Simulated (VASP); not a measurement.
# How SCF threshold and k-mesh change a VASP run on SnAu (Yuanjiangite), part 2 of 3

A convergence test on SnAu (Yuanjiangite): the SCF threshold and k-mesh. The atoms are off their equilibrium sites, so that forces can be compared too. The series runs use r2SCAN. The atoms of the start are displaced at random from the sites of a P6_3/mmc cell.

VASP 6.6.1; r2SCAN; plane waves and PAW (Sn_d, Au).

So far. Step 6 (SCF threshold: EDIFF = 1E-06): Against the run before the energy stays within 0.01 meV an atom; the pressure moves by -0.11 GPa, after 14 cycles in 35 s.

The database entry behind the starting cell differs from later determinations by our own check (0.1 to 0.3 % short, probably kX units), so it need not match the best structure at ambient conditions.

## 7. SCF threshold: EDIFF = 1E-08

Contents of INCAR:

```
SYSTEM = SnAu
PREC = Accurate
ENCUT = 400
EDIFF = 1E-08
NELM = 100
ISMEAR = -1
SIGMA = 0.05
LREAL = .FALSE.
ALGO = Normal
METAGGA = R2SCAN
LASPH = .TRUE.
NBANDS = 31
LORBIT = 11
LWAVE = .FALSE.
LCHARG = .FALSE.
KPAR = 4
ISIF = 2
```

Contents of POSCAR:

```
SnAu
1.0
    4.3140000000      0.0000000000      0.0000000000
   -2.1570000000      3.7360335919      0.0000000000
    0.0000000000      0.0000000000      5.5120000000
Sn Au
2 2
Direct
    0.3327910000      0.6708580000      0.2519230000
    0.6730000000      0.3359600000      0.7430250000
   -0.0135900000     -0.0099550000     -0.0010490000
   -0.0006310000      0.0015240000      0.5057420000
```

Contents of KPOINTS:

```
Automatic mesh
0
Gamma
5 5 4
0 0 0
```

The projector-augmented-wave data sets are Sn_d and Au (PBE family, release 64).

Started as:

```console
mpirun -np 4 vasp_std
```

Output:

```text
[... set-up lines as in an earlier step ...]
 entering main loop
       N       E                     dE             d eps       ncg     rms          rms(c)
[... 12 cycles as in an earlier step ...]
DAV:  13    -0.151146285601E+03    0.33468E-05   -0.10542E-05  3652   0.241E-02    0.241E-03
DAV:  14    -0.151146285193E+03    0.40855E-06   -0.55734E-07  3672   0.486E-03    0.811E-04
DAV:  15    -0.151146285188E+03    0.51450E-08   -0.52072E-08  3489   0.199E-03
   1 F= -.15114629E+03 E0= -.15114215E+03  d E =-.826774E-02
```

Elapsed: 38 s, on 4 MPI ranks of Intel Xeon 6975P-C (Granite Rapids), shared host; peak memory 0.86 GiB; 2.5 min of CPU time.

Parts of OUTCAR (step 7):

```text
  Total        1.8533869      1.7884387      2.5510242     -0.1814374     -0.0158071     -0.0767832
  in kB       33.4253957     32.2540696     46.0071191     -3.2721811     -0.2850777     -1.3847669
  external PRESSURE =      37.2288615 kB  Pullay stress =       0.0000000 kB

 POSITION                                       TOTAL-FORCE (eV/Angst)
 -----------------------------------------------------------------------------------
     -0.01138      2.50635      1.38860        -0.050546     -0.157608     -0.093749
      2.17866      1.25516      4.09555        -0.228488     -0.120803      0.221166
      2.11985      3.69884      5.50622         0.159607      0.180887      0.355816
      4.30799      0.00569      2.78765         0.119427      0.097524     -0.483233
 -----------------------------------------------------------------------------------
    total drift:                                0.001787      0.003311     -0.001371

  FREE ENERGIE OF THE ION-ELECTRON SYSTEM (eV)
  ---------------------------------------------------
  free  energy   TOTEN  =      -151.1462851878 eV

  energy  without entropy=     -151.1380174513  energy(sigma->0) =     -151.14215132

[... 2 parts as in an earlier step ...]

[... 1 further part left out ...]
[key lines of the parts left out:]
E-fermi :   8.7803
```

Against the run before the energy stays within 0.01 meV an atom and the pressure within 0.01 GPa, after 15 cycles in 38 s.

## 8. The SCF threshold series as a table

This step: convergence of r2SCAN results with the threshold; plane waves and PAW (VASP 6.6.1).

No new run; the numbers come from the runs before.

Differences are taken from the run with EDIFF = 1E-08. Results of the series, by row:

```csv
setting,status,energy less the reference (meV/atom),pressure (GPa),largest force difference (meV/Å),SCF cycles,wall time (s)
EDIFF = 0.01,converged,0.05483,3.719,2.41,10,26
EDIFF = 0.001,converged,0.02961,3.583,1.902,10,27
EDIFF = 1E-04,converged,-0.001545,3.819,0.88,12,31
EDIFF = 1E-05,converged,-0.001233,3.832,0.822,12,30
EDIFF = 1E-06,converged,0,3.722,0.038,14,35
EDIFF = 1E-08,converged,0,3.723,0,15,38
```

## 9. K-mesh: 2 2 1

This step: r2SCAN; plane waves and PAW (Sn_d, Au) (VASP 6.6.1).

The sum over the zone converges with the mesh, fast for insulators and slowly for metals.

Edit INCAR of step 7 so:

```diff
@@ -3,3 +3,3 @@
 ENCUT = 400
-EDIFF = 1E-08
+EDIFF = 1E-06
 NELM = 100
@@ -15,3 +15,3 @@
 LCHARG = .FALSE.
-KPAR = 4
+NCORE = 4
 ISIF = 2
```

POSCAR is that of step 7.

Contents of KPOINTS:

```
Automatic mesh
0
Gamma
2 2 1
0 0 0
```

Started as:

```console
mpirun -np 4 vasp_std
```

Output:

```text
[banner, memory and clock lines left out]
running    4 mpi-ranks, on    1 nodes
 distrk:  each k-point on    4 cores,    1 groups
 distr:  one band on    4 cores,    1 groups

 POSCAR found type information on POSCAR SnAu
 POSCAR found :  2 types and       4 ions
 [... a notice as in an earlier step ...]

 LDA part: xc-table for (None), standard interpolation
 POSCAR, INCAR and KPOINTS ok, starting setup
 FFT: planning ... GRIDC
 FFT: planning ... GRID_SOFT
 FFT: planning ... GRID
 WAVECAR not read
 entering main loop
       N       E                     dE             d eps       ncg     rms          rms(c)
DAV:   1     0.309318600234E+03    0.30932E+03   -0.21442E+04   277   0.204E+03
DAV:   2    -0.112041021116E+03   -0.42136E+03   -0.40478E+03   269   0.554E+02
DAV:   3    -0.161587476493E+03   -0.49546E+02   -0.48539E+02   276   0.162E+02
DAV:   4    -0.163289912216E+03   -0.17024E+01   -0.17009E+01   276   0.327E+01
DAV:   5    -0.163351072893E+03   -0.61161E-01   -0.61152E-01   355   0.619E+00    0.141E+01
DAV:   6    -0.149579463950E+03    0.13772E+02   -0.16096E+01   290   0.298E+01    0.128E+01
DAV:   7    -0.149473729197E+03    0.10573E+00   -0.80519E-01   248   0.613E+00    0.714E+00
DAV:   8    -0.149480614891E+03   -0.68857E-02   -0.21986E-01   304   0.348E+00    0.859E-01
DAV:   9    -0.149472780158E+03    0.78347E-02   -0.30192E-02   255   0.142E+00    0.119E-01
DAV:  10    -0.149473244110E+03   -0.46395E-03   -0.34652E-03   336   0.396E-01    0.694E-02
DAV:  11    -0.149473321215E+03   -0.77105E-04   -0.23087E-04   262   0.111E-01    0.277E-02
DAV:  12    -0.149473336435E+03   -0.15220E-04   -0.42482E-05   304   0.471E-02    0.727E-03
DAV:  13    -0.149473335544E+03    0.89044E-06   -0.31367E-06   261   0.108E-02
   1 F= -.14947334E+03 E0= -.14944923E+03  d E =-.482183E-01
```

Elapsed: 5.2 s, on 4 MPI ranks; peak memory 0.44 GiB; 19 s of CPU time.

From OUTCAR (step 9):

```text
   k-points           NKPTS =      4   k-points in BZ     NKDIM =      4   number of bands    NBANDS=     31

   NELECT =      50.0000    total number of electrons

 E-fermi :   7.5259

 k-point     1 :       0.0000    0.0000    0.0000
  band No.  band energies     occupation
    ...
     19       3.2766      2.00000
     20       3.2773      2.00000
     21       4.1210      2.00000
     22       4.1334      2.00000
     23       7.2699      1.98812
     24       9.4395      0.00000
     25       9.5744      0.00000
     26      11.8241      0.00000
     27      11.9494      0.00000
     28      12.1346      0.00000
    ...

  Total       -2.8642588     -2.9082991     11.8516803     -0.1143048     -0.0059759     -0.0748765
  in kB      -51.6562308    -52.4504878    213.7422559     -2.0614604     -0.1077748     -1.3503804
  external PRESSURE =      36.5451791 kB  Pullay stress =       0.0000000 kB

 POSITION                                       TOTAL-FORCE (eV/Angst)
 -----------------------------------------------------------------------------------
     -0.01138      2.50635      1.38860        -0.072926     -0.204757     -0.194548
      2.17866      1.25516      4.09555        -0.282017     -0.151255      0.293389
      2.11985      3.69884      5.50622        -0.048881     -0.112126      0.341870
      4.30799      0.00569      2.78765         0.403824      0.468138     -0.440710
 -----------------------------------------------------------------------------------
    total drift:                                0.001635      0.002904     -0.001186

  FREE ENERGIE OF THE ION-ELECTRON SYSTEM (eV)
  ---------------------------------------------------
  free  energy   TOTEN  =      -149.4733355441 eV

  energy  without entropy=     -149.4251172083  energy(sigma->0) =     -149.44922638

[... 6 parts as in an earlier step ...]

[... 8 further parts left out ...]
```

This step gave:

| Item | Value |
| --- | --- |
| electronic steps | 13 |
| irreducible k points | 4 |
| free energy (TOTEN) | -149.4733 eV |
| energy at zero smearing | -149.4492 eV |
| Fermi energy | 7.526 eV |
| pressure | 3.655 GPa |

The series starts at -37.3623 eV an atom and 3.65 GPa, after 13 cycles in 5.2 s.

## 10. K-mesh: 3 3 2

Edit INCAR of step 9 so:

```diff
@@ -15,3 +15,4 @@
 LCHARG = .FALSE.
-NCORE = 4
+KPAR = 2
+NCORE = 2
 ISIF = 2
```

POSCAR is that of step 9.

Contents of KPOINTS:

```
Automatic mesh
0
Gamma
3 3 2
0 0 0
```

Started as:

```console
mpirun -np 4 vasp_std
```

Output:

```text
[banner, memory and clock lines left out]
running    4 mpi-ranks, on    1 nodes
[...]
[... a notice as in an earlier step ...]

 LDA part: xc-table for (None), standard interpolation
 POSCAR, INCAR and KPOINTS ok, starting setup
[...]
entering main loop
       N       E                     dE             d eps       ncg     rms          rms(c)
DAV:   1     0.338394025793E+03    0.33839E+03   -0.21563E+04   670   0.206E+03
DAV:   2    -0.104991805115E+03   -0.44339E+03   -0.42267E+03   634   0.571E+02
DAV:   3    -0.161780476671E+03   -0.56789E+02   -0.55621E+02   719   0.170E+02
DAV:   4    -0.163906858786E+03   -0.21264E+01   -0.21206E+01   718   0.357E+01
[...]
DAV:  12    -0.150908361250E+03    0.10430E-04   -0.15091E-05   804   0.324E-02    0.113E-02
DAV:  13    -0.150908358483E+03    0.27675E-05   -0.85458E-06   659   0.212E-02    0.320E-03
DAV:  14    -0.150908358064E+03    0.41863E-06   -0.40671E-07   471   0.470E-03
   1 F= -.15090836E+03 E0= -.15090053E+03  d E =-.156620E-01
```

Run time: 8.8 s. Hardware: 4 MPI ranks; peak memory 0.58 GiB; 33 s of CPU time.

Parts of OUTCAR (step 10):

```text
  Total        1.8394074      1.7863977      4.2872634     -0.1719823     -0.0145771     -0.0663885
  in kB       33.1732789     32.2172604     77.3197839     -3.1016601     -0.2628944     -1.1973012
  external PRESSURE =      47.5701077 kB  Pullay stress =       0.0000000 kB

 POSITION                                       TOTAL-FORCE (eV/Angst)
 -----------------------------------------------------------------------------------
     -0.01138      2.50635      1.38860        -0.038456     -0.153686     -0.129533
      2.17866      1.25516      4.09555        -0.231039     -0.114568      0.257458
      2.11985      3.69884      5.50622         0.142067      0.158049      0.338875
      4.30799      0.00569      2.78765         0.127427      0.110205     -0.466799
 -----------------------------------------------------------------------------------
    total drift:                                0.001763      0.003332     -0.001676

  FREE ENERGIE OF THE ION-ELECTRON SYSTEM (eV)
  ---------------------------------------------------
  free  energy   TOTEN  =      -150.9083580642 eV

  energy  without entropy=     -150.8926960441  energy(sigma->0) =     -150.90052705

[... 1 part as in an earlier step ...]

[... 2 further parts left out ...]
[key lines of the parts left out:]
E-fermi :   9.0080
```

Against the run before the energy moves by -362.83 meV an atom and the pressure by +1.10 GPa, after 14 cycles in 8.8 s.

## 11. K-mesh: 4 4 3

Edit INCAR of step 10 so:

```diff
@@ -15,4 +15,3 @@
 LCHARG = .FALSE.
-KPAR = 2
-NCORE = 2
+KPAR = 4
 ISIF = 2
```

POSCAR is that of step 10.

Contents of KPOINTS:

```
Automatic mesh
0
Gamma
4 4 3
0 0 0
```

Started as:

```console
mpirun -np 4 vasp_std
```

Output:

```text
[... set-up lines as in an earlier step ...]
 entering main loop
       N       E                     dE             d eps       ncg     rms          rms(c)
DAV:   1     0.329518118404E+03    0.32952E+03   -0.21464E+04  1705   0.204E+03
DAV:   2    -0.106612900858E+03   -0.43613E+03   -0.41830E+03  1654   0.566E+02
DAV:   3    -0.162130490441E+03   -0.55518E+02   -0.54225E+02  1836   0.168E+02
DAV:   4    -0.164143192963E+03   -0.20127E+01   -0.20069E+01  1837   0.351E+01
[...]
DAV:  12    -0.151225253493E+03    0.98005E-05   -0.14218E-05  1929   0.287E-02    0.124E-02
DAV:  13    -0.151225250320E+03    0.31724E-05   -0.12286E-05  1663   0.255E-02    0.304E-03
DAV:  14    -0.151225249901E+03    0.41939E-06   -0.58804E-07  1149   0.577E-03
   1 F= -.15122525E+03 E0= -.15121748E+03  d E =-.155439E-01
```

Elapsed: 22 s, on 4 MPI ranks; peak memory 0.74 GiB; 83 s of CPU time.

OUTCAR, selected parts (step 11):

```text
  Total        2.2137980      2.1523923      2.4669409     -0.1865648     -0.0122232     -0.0821970
  in kB       39.9253238     38.8178862     44.4906958     -3.3646519     -0.2204427     -1.4824034
  external PRESSURE =      41.0779686 kB  Pullay stress =       0.0000000 kB

 POSITION                                       TOTAL-FORCE (eV/Angst)
 -----------------------------------------------------------------------------------
     -0.01138      2.50635      1.38860        -0.060793     -0.155997     -0.035131
      2.17866      1.25516      4.09555        -0.219648     -0.123817      0.161784
      2.11985      3.69884      5.50622         0.156713      0.176131      0.341876
      4.30799      0.00569      2.78765         0.123728      0.103682     -0.468529
 -----------------------------------------------------------------------------------
    total drift:                                0.001909      0.003332     -0.001358

  FREE ENERGIE OF THE ION-ELECTRON SYSTEM (eV)
  ---------------------------------------------------
  free  energy   TOTEN  =      -151.2252499011 eV

  energy  without entropy=     -151.2097060260  energy(sigma->0) =     -151.21747796

[... 1 part as in an earlier step ...]

[... 2 further parts left out ...]
[key lines of the parts left out:]
E-fermi :   8.8784
```

Against the run before the energy moves by -79.24 meV an atom and the pressure by -0.65 GPa, after 14 cycles in 22 s.

## 12. K-mesh: 5 5 4

INCAR is that of step 11.

POSCAR is that of step 11.

Contents of KPOINTS:

```
Automatic mesh
0
Gamma
5 5 4
0 0 0
```

Started as:

```console
mpirun -np 4 vasp_std
```

Output:

```text
[... set-up lines as in an earlier step ...]
 entering main loop
       N       E                     dE             d eps       ncg     rms          rms(c)
[... 14 cycles as in an earlier step ...]
   1 F= -.15114629E+03 E0= -.15114215E+03  d E =-.826769E-02
```

The job ended after 35 s (4 MPI ranks; peak memory 0.86 GiB; 2.3 min of CPU time).

OUTCAR, selected parts (step 12):

```text
[... 6 parts as in an earlier step ...]

[... 1 further part left out ...]
[key lines of the parts left out:]
E-fermi :   8.7803
```

Against the run before the energy moves by +18.83 meV an atom and the pressure by -0.39 GPa, after 14 cycles in 35 s.

## 13. K-mesh: 7 7 5

INCAR is that of step 12.

POSCAR is that of step 12.

Contents of KPOINTS:

```
Automatic mesh
0
Gamma
7 7 5
0 0 0
```

Started as:

```console
mpirun -np 4 vasp_std
```

Output:

```text
[... set-up lines as in an earlier step ...]
 entering main loop
       N       E                     dE             d eps       ncg     rms          rms(c)
DAV:   1     0.325395683215E+03    0.32540E+03   -0.21514E+04  8168   0.204E+03
DAV:   2    -0.107672481423E+03   -0.43307E+03   -0.41525E+03  7838   0.562E+02
DAV:   3    -0.162116530746E+03   -0.54444E+02   -0.53253E+02  8706   0.167E+02
DAV:   4    -0.164099907717E+03   -0.19834E+01   -0.19762E+01  8652   0.347E+01
[...]
DAV:  12    -0.151155088693E+03    0.90659E-05   -0.17829E-05  9419   0.325E-02    0.126E-02
DAV:  13    -0.151155085065E+03    0.36272E-05   -0.11291E-05  7657   0.245E-02    0.224E-03
DAV:  14    -0.151155084680E+03    0.38556E-06   -0.56845E-07  4856   0.512E-03
   1 F= -.15115508E+03 E0= -.15114741E+03  d E =-.153502E-01
```

Elapsed: 77 s, on 4 MPI ranks; peak memory 1.2 GiB.

OUTCAR, selected parts (step 13):

```text
  Total        1.7078412      1.6415163      2.6334639     -0.1831265     -0.0168370     -0.0814199
  in kB       30.8005135     29.6043582     47.4938999     -3.3026429     -0.3036507     -1.4683895
  external PRESSURE =      35.9662572 kB  Pullay stress =       0.0000000 kB

 POSITION                                       TOTAL-FORCE (eV/Angst)
 -----------------------------------------------------------------------------------
     -0.01138      2.50635      1.38860        -0.055538     -0.154514     -0.063848
      2.17866      1.25516      4.09555        -0.221450     -0.120794      0.191966
      2.11985      3.69884      5.50622         0.151226      0.169463      0.352110
      4.30799      0.00569      2.78765         0.125762      0.105845     -0.480227
 -----------------------------------------------------------------------------------
    total drift:                                0.001837      0.003357     -0.001344

  FREE ENERGIE OF THE ION-ELECTRON SYSTEM (eV)
  ---------------------------------------------------
  free  energy   TOTEN  =      -151.1550846798 eV

  energy  without entropy=     -151.1397344626  energy(sigma->0) =     -151.14740957

[... 1 part as in an earlier step ...]

[... 2 further parts left out ...]
[key lines of the parts left out:]
E-fermi :   8.5996
```

Against the run before the energy moves by -1.31 meV an atom and the pressure by -0.13 GPa, after 14 cycles in 77 s.

## 14. K-mesh: 9 9 6

INCAR is that of step 13.

POSCAR is that of step 13.

Contents of KPOINTS:

```
Automatic mesh
0
Gamma
9 9 6
0 0 0
```

Started as:

```console
mpirun -np 4 vasp_std
```

Output:

```text
[... set-up lines as in an earlier step ...]
 entering main loop
       N       E                     dE             d eps       ncg     rms          rms(c)
DAV:   1     0.324095829270E+03    0.32410E+03   -0.21571E+04 16131   0.204E+03
DAV:   2    -0.108192204395E+03   -0.43229E+03   -0.41438E+03 15608   0.561E+02
DAV:   3    -0.162170622010E+03   -0.53978E+02   -0.52753E+02 17440   0.167E+02
DAV:   4    -0.164116447847E+03   -0.19458E+01   -0.19407E+01 17127   0.346E+01
[...]
DAV:  12    -0.151174858420E+03    0.10092E-04   -0.17568E-05 18461   0.317E-02    0.122E-02
DAV:  13    -0.151174855097E+03    0.33227E-05   -0.11392E-05 15199   0.245E-02    0.245E-03
DAV:  14    -0.151174854766E+03    0.33086E-06   -0.54825E-07  9615   0.526E-03
   1 F= -.15117485E+03 E0= -.15117159E+03  d E =-.652085E-02
```

The job ended after 2.4 min (4 MPI ranks; peak memory 1.8 GiB; 9.6 min of CPU time).

[end of part 2 of 3]

[Lines on the potential files, build, host, timing and source positions are cut from VASP's logs without a mark.]

[Logs are printed without paths, hosts, clocks, repeated set-up lines and the standing remarks that a program may print on its own settings, such as how far it seeks lower states.]

[Hosts, paths, dates, database ids (printed as entryN), source tags and the programs' standing remarks are cut or masked in the printed files.]

[A measured line is paired with the nearest computed mode of its activity, which favours agreement.]

[In band tables of VASP the shares of atoms and orbitals are scaled to a sum of 1 inside the atoms' spheres.]
